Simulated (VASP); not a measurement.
Method: PBE GGA, VASP's PBE PAW potentials (set 64) (plane waves; VASP 6.6.1).

A VASP calculation is set up with these files.

**POSCAR**
```
CdSiP2
1.0
 -2.8624944979   2.8624944979   5.2796130654
  2.8624944979  -2.8624944979   5.2796130654
  2.8624944979   2.8624944979  -5.2796130654
Cd Si P
2 2 4
Cart
  0.0000000000   2.8624944979   2.6398065327
  0.0000000000   0.0000000000   0.0000000000
  2.8624944979   0.0000000000   2.6398065327
  0.0000000000   0.0000000000   5.2796130654
  1.4312472490   1.6972533357  -1.3199032664
  1.4312472490   1.1652411622   3.9597097991
  4.0277356601   1.4312472490   1.3199032664
 -1.1652411622   1.4312472489   6.5995163318
```

KPOINTS:
```
k-points along high-symmetry lines
10
Line-mode
Reciprocal
  0.000000   0.000000   0.000000 ! GAMMA
  0.000000   0.000000   0.500000 ! X

  0.000000   0.000000   0.500000 ! X
  0.250000   0.250000   0.250000 ! P

  0.250000   0.250000   0.250000 ! P
  0.000000   0.500000   0.000000 ! N

  0.000000   0.500000   0.000000 ! N
  0.000000   0.000000   0.000000 ! GAMMA

  0.000000   0.000000   0.000000 ! GAMMA
  0.500000   0.500000  -0.500000 ! M

  0.500000   0.500000  -0.500000 ! M
  0.314373   0.685627  -0.314373 ! S

 -0.314373   0.314373   0.314373 ! S_0
  0.000000   0.000000   0.000000 ! GAMMA

  0.000000   0.000000   0.500000 ! X
 -0.128745   0.128745   0.500000 ! R

  0.500000   0.500000  -0.128745 ! G
  0.500000   0.500000  -0.500000 ! M
```

**INCAR**
```
SYSTEM = CdSiP2
PREC = Accurate
ENCUT = 400
EDIFF = 1E-6
NELM = 100
ALGO = Normal
LREAL = .FALSE.
LASPH = .TRUE.
ISMEAR = 0
SIGMA = 0.05
GGA = PE
LMAXMIX = 4
LWAVE = .FALSE.
LCHARG = .FALSE.
ICHARG = 11
```

POTCAR, in this order: Cd Si P (PBE.64 set). Program: vasp_std. Read from the step before: CHGCAR.

Output

**OSZICAR**
```
       N       E                     dE             d eps       ncg     rms          rms(c)
DAV:   1     0.242371720696E+03    0.24237E+03   -0.20842E+04  5620   0.121E+03
DAV:   2    -0.193612500918E+02   -0.26173E+03   -0.25576E+03  6252   0.290E+02
DAV:   3    -0.344717421996E+02   -0.15110E+02   -0.15042E+02  6884   0.672E+01
DAV:   4    -0.346866075197E+02   -0.21487E+00   -0.21462E+00  6477   0.794E+00
DAV:   5    -0.346917465289E+02   -0.51390E-02   -0.51379E-02  7086   0.108E+00
DAV:   6    -0.346918873659E+02   -0.14084E-03   -0.14083E-03  6590   0.171E-01
DAV:   7    -0.346918934947E+02   -0.61288E-05   -0.61286E-05  7224   0.299E-02
DAV:   8    -0.346918936947E+02   -0.20004E-06   -0.19995E-06  5296   0.517E-03
   1 F= -.34691894E+02 E0= -.34691894E+02  d E =-.315653E-11
```

**OUTCAR**
```
 val. band max:        3.8259177864   @ k =   0.0000   0.0000   0.0000

 cond. band min:       5.2408445857   @ k =   0.0000   0.0000   0.0000



 k-point     1 :       0.0000    0.0000    0.0000
  band No.  band energies     occupation
      1      -8.7204      2.00000
      2      -6.2713      2.00000
      3      -6.2582      2.00000
      4      -6.2582      2.00000
      5      -4.8146      2.00000
      6      -4.2488      2.00000
      7      -4.1944      2.00000
      8      -4.1944      2.00000
      9      -4.1293      2.00000
     10      -4.0251      2.00000
     11      -3.9922      2.00000
     12      -3.9817      2.00000
     13      -3.7397      2.00000
     14      -3.7397      2.00000
     15      -3.7388      2.00000
     16      -1.8057      2.00000
     17      -0.4141      2.00000
     18      -0.4141      2.00000
     19      -0.0180      2.00000
     20       0.1712      2.00000
     21       0.9042      2.00000
     22       1.9565      2.00000
     23       1.9565      2.00000
     24       3.5693      2.00000
     25       3.5693      2.00000
     26       3.8259      2.00000
     27       5.2408      0.00000
     28       5.6340      0.00000
     29       5.8212      0.00000
     30       7.1384      0.00000
     31       7.1428      0.00000

 k-point     2 :       0.0000    0.0000    0.0556
  band No.  band energies     occupation
      1      -8.7039      2.00000
      2      -6.3007      2.00000
      3      -6.2724      2.00000
      4      -6.2676      2.00000
      5      -4.7862      2.00000
      6      -4.2525      2.00000
      7      -4.1981      2.00000
      8      -4.1947      2.00000
      9      -4.1271      2.00000
     10      -4.0262      2.00000
     11      -4.0122      2.00000
     12      -3.9835      2.00000
     13      -3.7506      2.00000
     14      -3.7342      2.00000
     15      -3.7053      2.00000
     16      -1.8136      2.00000
     17      -0.4254      2.00000
     18      -0.3812      2.00000
...
```

The density is held fixed in this step, so its total energy and stress have no physical meaning.

The structure was generated: CdSiP2 was put into the chalcopyrite type (I-42d), which need not be its known phase. It was relaxed first, which changed the volume by +9 %.
